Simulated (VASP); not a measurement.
Calculation: PBE GGA, VASP's PBE PAW potentials (set 64) (plane waves; VASP 6.6.1).

A VASP calculation is set up with these files.

**INCAR**
```
! general
SYSTEM  = Nb(110) slab
PREC    = Normal
ENCUT   = 400   ! plane-wave cut-off (eV)
LREAL   = .False.
LASPH   = .True.

! electronic loop
EDIFF   = 1E-6   ! SCF stop (eV)
NELM    = 100
NELMIN  = 4
ALGO    = Normal   ! blocked Davidson
LMAXMIX = 4   ! l cut-off of mixed one-centre charges

! smearing
ISMEAR  = 1
SIGMA   = 0.1

! functional
GGA     = PE   ! PBE

! output
LWAVE   = .False.
LCHARG  = .False.
LORBIT  = 11   ! lm-projected
LVHAR   = .True.

! other
LDIPOL  = .True.
IDIPOL  = 3
DIPOL   = 0.5 0.5 0.5
```

File POSCAR:
```
Nb(110) slab
1
    2.8653409868     0.0000000000     0.0000000000
   -0.9551136623     2.7014695149     0.0000000000
    0.0000000000     0.0000000000    24.3973034444
Nb
4
Direct
  0.7500000000   0.2500000000   0.3608453183
  0.2500000000   0.7500000000   0.4514215002
  0.7500000000   0.2500000000   0.5485784998
  0.2500000000   0.7500000000   0.6391546817
```

### KPOINTS
```
Automatic mesh
0
Gamma
10 10 1
0 0 0
```

POTCAR, in this order: Nb_sv (PBE.64 set). Program: vasp_std. Read from the step before: WAVECAR.

Problem. Estimate the energy per atom (σ→0), band gap (on the k-mesh).

Solution. 
```json
{
  "energy per atom (σ→0)": "-9.712 eV/atom",
  "band gap (on the k-mesh)": "none (metal, semimetal or under 0.01 eV)"
}
```

### OSZICAR
```
       N       E                     dE             d eps       ncg     rms          rms(c)
DAV:   1    -0.388500333556E+02   -0.38850E+02   -0.81487E-03  3364   0.534E-01    0.178E-01
DAV:   2    -0.388625268612E+02   -0.12494E-01   -0.11727E-01  3060   0.217E+00    0.531E-01
DAV:   3    -0.388480650557E+02    0.14462E-01   -0.60890E-02  2852   0.151E+00    0.270E-02
DAV:   4    -0.388482361337E+02   -0.17108E-03   -0.15771E-03  2739   0.164E-01    0.128E-02
DAV:   5    -0.388482417113E+02   -0.55777E-05   -0.78511E-05  2653   0.520E-02    0.797E-03
DAV:   6    -0.388482415108E+02    0.20057E-06   -0.69872E-06  2090   0.199E-02
   1 F= -.38848242E+02 E0= -.38847643E+02  d E =-.179588E-02
```

The cell is a thin slab with vacuum, built from Nb (bcc): (110) face.
